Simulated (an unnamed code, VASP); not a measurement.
# In2O: VASP beside the unnamed code

Aim: how closely do two programs agree when they are given the same cell, functional and k mesh? The cell is generated by rule, not measured, and may not be a known phase. The cell is taken from a series of runs on this material, whose earlier steps may have relaxed, scaled, displaced or heated it; both programs get it as it stands.

Method: plane waves, with VASP 6.6.1 beside it; PBEsol, in the unnamed code.

## 1. Starting point

Symmetry: Pn-3m, No. 224, cubic system. The conventional cell has a = 5.025 Å, b = 5.025 Å, c = 5.025 Å, α = 90.00°, β = 90.00°, γ = 90.00°. Nearest to O lie 4 In at 2.18 Å. Nearest to In lie 2 O at 2.18 Å. Farther neighbours and most contacts between anions are not listed.

## 2. VASP: relaxation of cell and atoms, PBEsol, pair 1

The relaxed volume is the usual yardstick between codes: in a stiff, nearly cubic crystal its relative difference is about their pressure difference at one cell divided by the bulk modulus.

Lines of VASP's logs that name or quote its potential files are left out.

INCAR

```
SYSTEM = In2O
PREC = Accurate
ENCUT = 600
EDIFF = 1E-07
NELM = 120
ISMEAR = 0
SIGMA = 0.1
LREAL = .FALSE.
ALGO = Normal
GGA = PS
NBANDS = 39
LORBIT = 11
LWAVE = .FALSE.
LCHARG = .FALSE.
ISIF = 3
IBRION = 2
NSW = 80
EDIFFG = -0.005
LASPH = .TRUE.
GGA_COMPAT = .FALSE.
NELMIN = 4
KPAR = 2
```

POSCAR

```
In2O
1.0
    5.0245190000      0.0000000000      0.0000000000
    0.0000000000      5.0245190000      0.0000000000
    0.0000000000      0.0000000000      5.0245190000
O In
2 4
Direct
    0.0000000000      0.0000000000      0.0000000000
    0.4999999005      0.4999999005      0.4999999005
    0.2500000498      0.2500000498      0.2500000498
    0.7499999502      0.7499999502      0.2500000498
    0.7499999502      0.2500000498      0.7499999502
    0.2500000498      0.7499999502      0.7499999502
```

KPOINTS

```
Automatic mesh
0
Gamma
8 8 8
0 0 0
```

PAW data sets: O and In_d (PBE family, release 64).

Launch:

```
> mpirun -np 2 vasp_std
```

Numbers of over 12 decimals in the logs are rounded to 6 here.

What it wrote:

```text
[banner, memory and clock lines left out]
running    2 mpi-ranks, on    1 nodes
 distrk:  each k-point on    1 cores,    2 groups
 distr:  one band on    1 cores,    1 groups

 POSCAR found type information on POSCAR O In
 POSCAR found :  2 types and       6 ions
|                                                                             |
|               ----> ADVICE to this user running VASP <----                  |
|                                                                             |
|     You enforced a specific xc type in the INCAR file but a different       |
|     [... a line on the potential file left out ...]
|     I HOPE YOU KNOW WHAT YOU ARE DOING!                                     |
|                                                                             |

 LDA part: xc-table for (Slater+PW92), standard interpolation
 POSCAR, INCAR and KPOINTS ok, starting setup
 FFT: planning ... GRIDC
 FFT: planning ... GRID_SOFT
 FFT: planning ... GRID
 WAVECAR not read
 entering main loop
       N       E                     dE             d eps       ncg     rms          rms(c)
DAV:   1     0.742711447588E+03    0.74271E+03   -0.32753E+04  2730   0.244E+03
DAV:   2     0.958332625650E+02   -0.64688E+03   -0.62404E+03  2744   0.584E+02
DAV:   3    -0.204482809924E+02   -0.11628E+03   -0.10978E+03  3404   0.232E+02
DAV:   4    -0.288006214985E+02   -0.83523E+01   -0.82443E+01  3282   0.642E+01
DAV:   5    -0.290379063579E+02   -0.23728E+00   -0.23719E+00  3302   0.106E+01    0.142E+01
DAV:   6    -0.245501353828E+02    0.44878E+01   -0.26409E+01  3928   0.414E+01    0.150E+01
DAV:   7    -0.242816201617E+02    0.26852E+00   -0.39044E+00  3285   0.117E+01    0.300E+00
DAV:   8    -0.242558511228E+02    0.25769E-01   -0.54509E-01  3403   0.375E+00    0.165E+00
DAV:   9    -0.242380129731E+02    0.17838E-01   -0.70079E-02  4212   0.254E+00    0.123E+00
DAV:  10    -0.242362917020E+02    0.17213E-02   -0.59083E-02  3939   0.203E+00    0.357E-01
DAV:  11    -0.242331034666E+02    0.31882E-02   -0.11566E-02  3911   0.846E-01    0.695E-02
DAV:  12    -0.242333133814E+02   -0.20991E-03   -0.22192E-03  3178   0.246E-01    0.869E-02
DAV:  13    -0.242333118648E+02    0.15167E-05   -0.18949E-04  4071   0.137E-01    0.408E-02
DAV:  14    -0.242333078177E+02    0.40471E-05   -0.61112E-05  3825   0.921E-02    0.185E-02
DAV:  15    -0.242333051383E+02    0.26794E-05   -0.10422E-05  4413   0.242E-02    0.493E-03
DAV:  16    -0.242333053159E+02   -0.17767E-06   -0.14229E-06  2913   0.695E-03    0.308E-03
DAV:  17    -0.242333052059E+02    0.11004E-06   -0.11914E-07  2009   0.439E-03    0.132E-03
DAV:  18    -0.242333052047E+02    0.11933E-08   -0.15966E-07  1826   0.239E-03
   1 F= -.24233305E+02 E0= -.24226120E+02  d E =-.242333E+02
 curvature:   0.00 expect dE= 0.000E+00 dE for cont linesearch  0.000E+00
 trial: gam= 0.00000 g(F)=  0.247E-39 g(S)=  0.250E-03 ort = 0.000E+00 (trialstep = 0.100E+01)
 search vector abs. value=  0.250E-03
 bond charge predicted
       N       E                     dE             d eps       ncg     rms          rms(c)
DAV:   1    -0.242378665633E+02   -0.45614E-02   -0.10868E-01  3453   0.439E+00    0.447E-01
DAV:   2    -0.242341401740E+02    0.37264E-02   -0.13232E-02  3601   0.123E+00    0.155E-01
DAV:   3    -0.242335483308E+02    0.59184E-03   -0.19814E-03  3669   0.592E-01    0.709E-02
DAV:   4    -0.242334320974E+02    0.11623E-03   -0.46843E-04  3817   0.248E-01    0.476E-02
DAV:   5    -0.242334356021E+02   -0.35047E-05   -0.20970E-05  2963   0.317E-02    0.473E-02
DAV:   6    -0.242334406751E+02   -0.50731E-05   -0.41229E-06  3885   0.146E-02    0.568E-02
DAV:   7    -0.242334236420E+02    0.17033E-04   -0.12600E-04  3632   0.762E-02    0.312E-02
DAV:   8    -0.242334234169E+02    0.22512E-06   -0.10008E-05  2877   0.160E-02    0.330E-02
DAV:   9    -0.242334164889E+02    0.69280E-05   -0.10954E-05  3518   0.199E-02    0.166E-02
DAV:  10    -0.242334145462E+02    0.19427E-05   -0.95352E-06  3950   0.207E-02    0.189E-03
DAV:  11    -0.242334144649E+02    0.81322E-07   -0.49669E-07  2748   0.499E-03
   2 F= -.24233414E+02 E0= -.24226203E+02  d E =-.109260E-03
 trial-energy change:   -0.000109  1 .order   -0.000117   -0.000250    0.000017
 step:   0.9251(harm=  0.9367)  dis= 0.00000  next Energy=   -24.233415 (dE=-0.110E-03)
 reached required accuracy - stopping structural energy minimisation
```

From OUTCAR (step 2):

```text
ion  position               nearest neighbor table
   1  0.000  0.000  0.000-   3 2.18   4 2.18   5 2.18   6 2.18
   2  0.500  0.500  0.500-   3 2.18   4 2.18   5 2.18   6 2.18
   3  0.250  0.250  0.250-   2 2.18   1 2.18   4 3.55   5 3.55   6 3.55   5 3.55   6 3.55   4 3.55
                             6 3.55   4 3.55   5 3.55   6 3.55   5 3.55   4 3.55
   4  0.750  0.750  0.250-   2 2.18   1 2.18   3 3.55   5 3.55   6 3.55   6 3.55   3 3.55   5 3.55
                             3 3.55   5 3.55   6 3.55   6 3.55   5 3.55   3 3.55
   5  0.750  0.250  0.750-   2 2.18   1 2.18   3 3.55   4 3.55   6 3.55   6 3.55   3 3.55   4 3.55
                             3 3.55   4 3.55   6 3.55   4 3.55   6 3.55   3 3.55
   6  0.250  0.750  0.750-   2 2.18   1 2.18   3 3.55   4 3.55   5 3.55   5 3.55   3 3.55   4 3.55
                             3 3.55   4 3.55   5 3.55   4 3.55   3 3.55   5 3.55

  LATTYP: Found a simple cubic cell.
 ALAT       =     5.0245190000

 Subroutine GETGRP returns: Found 48 space group operations
 (whereof 24 operations were pure point group operations)

The static configuration has the point symmetry T_d .
 The point group associated with its full space group is O_h .

 Found     35 irreducible k-points:

   k-points           NKPTS =     35   k-points in BZ     NKDIM =     35   number of bands    NBANDS=     39

   dimension x,y,z NGX =    40 NGY =   40 NGZ =   40
   dimension x,y,z NGXF=    80 NGYF=   80 NGZF=   80

   ENCUT  =  600.0 eV  44.10 Ry    6.64 a.u.  10.04 10.04 10.04*2*pi/ulx,y,z

   NELECT =      64.0000    total number of electrons

 k-points in reciprocal lattice and weights: Automatic mesh
   0.00000000  0.00000000  0.00000000       0.002
   0.12500000  0.00000000  0.00000000       0.012
   0.25000000  0.00000000  0.00000000       0.012
   0.37500000  0.00000000  0.00000000       0.012
   0.50000000  0.00000000  0.00000000       0.006
   0.12500000  0.12500000  0.00000000       0.023
   0.25000000  0.12500000  0.00000000       0.047
   0.37500000  0.12500000  0.00000000       0.047
   0.50000000  0.12500000  0.00000000       0.023
[...]
0.50000000  0.50000000  0.37500000       0.012
   0.50000000  0.50000000  0.50000000       0.002

 average (electrostatic) potential at core
       1 -69.4861       2 -69.4861       3 -94.7549       4 -94.7549       5 -94.7549
       6 -94.7549

 E-fermi :   6.1834

 k-point     1 :       0.0000    0.0000    0.0000
  band No.  band energies     occupation
    ...
     27       1.3425      2.00000
     28       1.3425      2.00000
     29       1.3425      2.00000
     30       4.3897      2.00000
     31       4.3897      2.00000
     32       7.5334      0.00000
     33       7.5334      0.00000
     34       7.5334      0.00000
     35       9.6891      0.00000
     36       9.6891      0.00000
    ...

 k-point     2 :       0.1250    0.0000    0.0000
  band No.  band energies     occupation
    ...
     27       1.3501      2.00000
     28       1.3501      2.00000
     29       1.6563      2.00000
     30       4.5045      2.00000
     31       4.6208      2.00000
     32       7.3342      0.00000
     33       7.4448      0.00000
     34       7.4448      0.00000
     35       9.1353      0.00000
     36       9.5448      0.00000
    ...

 k-point     3 :       0.2500    0.0000    0.0000
  band No.  band energies     occupation
    ...
     27       1.3671      2.00000
     28       1.3671      2.00000
     29       2.3086      2.00000
     30       4.8445      2.00000
     31       4.8850      2.00000
     32       7.2418      0.00000
     33       7.2418      0.00000
     34       7.2650      0.00000
     35       8.1006      0.00000
     36       9.2638      0.00000
    ...

  Total       -0.0068828     -0.0068828     -0.0068828     -0.0000000     -0.0000000     -0.0000000
  in kB       -0.0867211     -0.0867211     -0.0867211     -0.0000000     -0.0000000     -0.0000000
  external PRESSURE =      -0.0867211 kB  Pullay stress =       0.0000000 kB

  energy-cutoff  :      600.00
  volume of cell :      127.16
      direct lattice vectors                 reciprocal lattice vectors
     5.028635373  0.000000000  0.000000000     0.198861108  0.000000000  0.000000000
     0.000000000  5.028635373 -0.000000000    -0.000000000  0.198861108  0.000000000
    -0.000000000 -0.000000000  5.028635373    -0.000000000  0.000000000  0.198861108

 POSITION                                       TOTAL-FORCE (eV/Angst)
 -----------------------------------------------------------------------------------
      5.02864      0.00000      0.00000         0.000000      0.000000     -0.000000
      2.51432      2.51432      2.51432         0.000000     -0.000000      0.000000
      1.25716      1.25716      1.25716        -0.000000      0.000000     -0.000000
      3.77148      3.77148      1.25716         0.000000     -0.000000     -0.000000
      3.77148      1.25716      3.77148        -0.000000     -0.000000      0.000000
      1.25716      3.77148      3.77148         0.000000      0.000000      0.000000
 -----------------------------------------------------------------------------------
    total drift:                                0.000609      0.000609      0.000609

  FREE ENERGIE OF THE ION-ELECTRON SYSTEM (eV)
  ---------------------------------------------------
  free  energy   TOTEN  =       -24.2334144649 eV

  energy  without entropy=      -24.2189912964  energy(sigma->0) =      -24.22620288

 reached required accuracy - stopping structural energy minimisation

 total charge
# of ion       s       p       d       tot
------------------------------------------
    1        1.593   3.380   0.000   4.973
    2        1.593   3.380   0.000   4.973
    3        0.849   0.502   9.923  11.274
    4        0.849   0.502   9.923  11.274
    5        0.849   0.502   9.923  11.274
    6        0.849   0.502   9.923  11.274
--------------------------------------------------
tot          6.584   8.766  39.692  55.042

[... 3 further parts left out ...]
```

The run keeps the 48 symmetry operations of its start, so it cannot find a distortion of lower symmetry.

(Part 1 of 2 ends here.)

[Lines on the potential files, build, host, timing and source positions are cut from VASP's logs without a mark.]

[Logs are printed without paths, hosts, clocks, repeated set-up lines and the standing remarks that a program may print on its own settings, such as how far it seeks lower states.]

[Hosts, paths, dates, database ids (printed as entryN), source tags and the programs' standing remarks are cut or masked in the printed files.]

[VASP runs that did not converge can be left out without a line of their own.]
